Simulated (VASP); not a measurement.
Runs of VASP 6.6.1 on AlTlS2. It takes space group P4/mmm (No. 123, tetragonal). Conventional cell: a = 4.005 Å, b = 4.005 Å, c = 5.329 Å, α = 90.00°, β = 90.00°, γ = 90.00°. Tl (site symmetry 4/mmm) is surrounded by 6 S at 2.66 to 2.83 Å. S (site symmetry 4/mmm) is surrounded by 2 Tl at 2.66 Å and 4 Al at 2.83 Å. S (site symmetry 4/mmm) is surrounded by 2 Al at 2.66 Å and 4 Tl at 2.83 Å. Around Al (site symmetry 4/mmm) lie 6 S at 2.66 to 2.83 Å. The cell was built by a generator and needn't be a form met in nature.

```tsv
task	level	cell	cutoff (eV)	gap on the mesh (eV)	pressure (GPa)
single point	r2SCAN	P4/mmm, 21.37 Å³/atom	520	none	(a)
single point	PBE	P4/mmm, 21.37 Å³/atom	520	none	1.4
single point	PBE	P4/mmm, 21.75 Å³/atom	520	none	-0.1
relaxation of cell and atoms	PBE	relaxed	600	none	0.0
```

Alike in all rows: potentials or basis VASP PAW PBE potentials, release 64 (Tl_d, S, Al); no spin polarisation; k mesh 6 × 6 × 6; smearing fermi-dirac 0.02 eV.

Q: Fill in the values left out.

A: (a) 0.1.

Caveats: the PAW data sets were made with another functional, which shifts forces and pressure a little (some runs); the volume moved by over 15 % at a fixed basis, so the end points are rough (some runs).

A k mesh can miss the band edges, and the runs leave out spin-orbit coupling on Tl.

A gap of «none» marks a metal or a gap under the smearing width.

Wall time of the runs with 4 atoms in the input: PBE single point (2 runs), 27 to 28 s each; r2SCAN single point, 91 s; PBE cell relaxation, 3.2 min. They ran on one MPI rank of Intel Xeon 6975P-C (Granite Rapids). Launch command: `mpirun -np 1 vasp_std > vasp.out`. Each time covers all that its run computed. The hosts were shared, so the times are rough.
